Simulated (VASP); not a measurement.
```
ZrB2
1.0
    3.16752     0.00000     0.00000
   -1.58376     2.74315     0.00000
    0.00000     0.00000     3.55239
Zr B
1 2
Cartesian
 -0.00481  -0.02344   0.02666
  0.00023   1.82494   1.78558
  1.58835   0.94166   1.74015
```

Level of theory: PBE GGA, VASP's PBE PAW potentials (set 64) (plane waves; VASP 6.6.1). Run with 400 eV cut-off, 10×10×8 Γ-centred mesh, Fermi-Dirac smearing of 0.10 eV, potentials Zr_sv B.

Question: What does the run give for the energy per atom (σ→0), largest force?

Answer: 
```json
{
  "energy per atom (σ→0)": "-8.314 eV/atom",
  "largest_force": "0.816 eV/Å"
}
```

Only differences to runs with the same potentials and settings are physical.

The structure comes from a computed database's ZrB2 entry; how it stands against other phases isn't given here. The cell was not relaxed at this level, atoms are displaced from their ideal sites.
